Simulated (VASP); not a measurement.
Computed with PBE GGA, VASP's PBE PAW potentials (set 64) (plane waves; VASP 6.6.1).

VASP ran on this input.

**INCAR**
```
SYSTEM = PdIn
PREC = Accurate; ENCUT = 500; LREAL = .FALSE.
LASPH = .TRUE.
EDIFF = 1E-6; NELM = 100; ALGO = Normal
LMAXMIX = 4
ISMEAR = 1; SIGMA = 0.1
GGA = PE
IBRION = 2; NSW = 40; ISIF = 3
EDIFFG = -0.02; PSTRESS = 50
LWAVE = .FALSE.; LCHARG = .FALSE.
```

POSCAR:
```
PdIn
1.0
  3.2614657662   0.0000000000   0.0000000000
  0.0000000000   3.2614657662   0.0000000000
  0.0000000000   0.0000000000   3.2614657662
In Pd
1 1
Direct
  0.5000000000   0.5000000000   0.5000000000
  0.0000000000   0.0000000000   0.0000000000
```

**KPOINTS**
```
Automatic mesh
0
Gamma
11 11 11
0 0 0
```

POTCAR, in this order: In_d Pd (PBE.64 set). Program: vasp_std.

Unless said otherwise, spin-orbit coupling is left out, though it shifts the bands of the heavy elements here.

Q: Estimate the energy per atom (σ→0, without the pV term), band gap (on the k-mesh).

A: 
```yaml
energy per atom (σ→0): -4.364 eV/atom
band gap (on the k-mesh): none (metal, semimetal or under 0.01 eV)
```

**OSZICAR**
```
...
DAV:   6    -0.877127576714E+01    0.17116E+00   -0.41607E-01  2051   0.100E+01    0.315E+00
DAV:   7    -0.873550496416E+01    0.35771E-01   -0.72849E-02  2250   0.536E+00    0.137E+00
DAV:   8    -0.872905572159E+01    0.64492E-02   -0.19076E-02  1932   0.143E+00    0.391E-01
DAV:   9    -0.872835647485E+01    0.69925E-03   -0.19105E-03  2170   0.779E-01    0.518E-02
DAV:  10    -0.872836239995E+01   -0.59251E-05   -0.49596E-05  2242   0.116E-01    0.237E-02
DAV:  11    -0.872836372028E+01   -0.13203E-05   -0.50757E-06  1946   0.251E-02    0.296E-03
DAV:  12    -0.872836409297E+01   -0.37269E-06   -0.31693E-07  1148   0.652E-03
   1 F= -.76456896E+01 E0= -.76452872E+01  d E =-.764569E+01
```

The compound is PdIn in the CsCl type structure. It was relaxed first under an external pressure of 5 GPa. F and E0 in the last line of OSZICAR include the pV term of this pressure, while the energies in the DAV lines don't. The electron count is odd and the run is not spin-polarised, which forces a metal.
